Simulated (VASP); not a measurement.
Data:

```
CELL_PARAMETERS angstrom
      2.83293     0.00000     0.00000
      0.00000     2.83293     0.00000
      0.00000     0.00000     2.83293
ATOMIC_POSITIONS crystal
  Fe 0.00000 0.00000 0.00000
  Co 0.50000 0.50000 0.50000
```

Level of theory: r2SCAN meta-GGA, VASP's PBE PAW potentials (set 64) (plane waves; VASP). Numerical set-up: 400 eV cut-off, 14×14×14 Γ-centred mesh, tetrahedra with Blöchl corrections, potentials Fe Co.

The run has a spin-polarised start.

**Question.** Predict the cell moment, energy per atom (σ→0), band gap (over mesh and band path) with the smallest direct gap where there is one.

**Answer.** 
```
Property                                                               Value
----------------------------------  ----------------------------------------
band gap (over mesh and band path)  none (metal, semimetal or under 0.01 eV)
cell moment                                                          4.80 μB
energy per atom (σ→0)                                        -14.010 eV/atom
```

**Question.** Give the moment on each site (PAW-sphere projection).

**Answer.** 
```csv
site,moment (μB)
Fe1,3.03
Co2,1.87
```

The absolute energy has meaning only against runs of the same code, potentials and settings.

The structure comes from a computed database's FeCo entry (Pm-3m); how it stands against other phases isn't given here. It was relaxed first.
